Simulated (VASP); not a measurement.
A cell of CdSe (zinc blende) near equilibrium:

```
CdSe
1.0
    0.00000     3.03969     3.03969
    3.03969     0.00000     3.03969
    3.03969     3.03969     0.00000
Cd Se
1 1
Direct
  0.00000   0.00000   0.00000
  0.25000   0.25000   0.25000
```

Level of theory: PBEsol GGA, VASP's PBE PAW potentials (set 64) (plane waves; VASP 6.6.1).

```csv
run,ΔE (meV/atom),σxx,σyy,σzz,"largest shear component, with its sign (GPa)",gap (eV)
as it is,0.0,0.37,0.37,0.37,0.00,0.49
after one change,11.5,-2.41,-2.41,-2.41,0.00,0.37
```
Stress is in GPa, positive when the cell is compressed; gaps are those on the k-mesh, and 0.00 means metallic.

Q: Which change was made?
A) isotropic strain of +2.0 %
B) biaxial strain of +0.5 % in the yz plane
C) uniaxial strain of -0.5 % along z
D) uniaxial strain of +4.0 % along y

A: A, isotropic strain of +2.0 %

The compound is CdSe in the zinc blende structure, whereas wurtzite is the usual form.
